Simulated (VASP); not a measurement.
OSZICAR of a VASP run on Zr (hcp):

File OSZICAR:
```
       N       E                     dE             d eps       ncg     rms          rms(c)
DAV:   1     0.207946022706E+03    0.20795E+03   -0.13108E+04 11840   0.140E+03
DAV:   2    -0.376262636002E+01   -0.21171E+03   -0.20986E+03 14984   0.401E+02
DAV:   3    -0.175064871362E+02   -0.13744E+02   -0.13631E+02 22408   0.759E+01
DAV:   4    -0.177454088037E+02   -0.23892E+00   -0.23889E+00 13032   0.112E+01
DAV:   5    -0.177518212804E+02   -0.64125E-02   -0.64124E-02 18736   0.126E+00    0.142E+01
DAV:   6    -0.171480699242E+02    0.60375E+00   -0.96789E-01 12312   0.869E+00    0.559E+00
DAV:   7    -0.170299401326E+02    0.11813E+00   -0.63458E-01 17296   0.612E+00    0.114E+00
DAV:   8    -0.170356039775E+02   -0.56638E-02   -0.38594E-02 15576   0.167E+00    0.295E-01
DAV:   9    -0.170358604853E+02   -0.25651E-03   -0.19849E-03 14216   0.478E-01    0.361E-02
DAV:  10    -0.170358161025E+02    0.44383E-04   -0.55384E-05 17624   0.499E-02    0.233E-02
DAV:  11    -0.170358155865E+02    0.51598E-06   -0.10962E-05 12760   0.425E-02    0.331E-03
DAV:  12    -0.170358156189E+02   -0.32452E-07   -0.41414E-07 14368   0.467E-03
   1 F= -.17035816E+02 E0= -.17035916E+02  d E =0.302507E-03
```

### Question
Which electronic solver shows in the log?

### Answer
It is blocked Davidson (ALGO = Normal, or the opening steps of other solvers). The INCAR had ALGO = Normal.

### Question
Can the final energy be trusted as converged?

### Answer
Self-consistency was reached. It stopped with EDIFF = 1E-7, NELM = 100 (PBE GGA, plane waves, VASP's PBE PAW potentials (set 64)).

The crystal is elemental Zr in the hcp structure. This cell was sheared slightly on purpose.
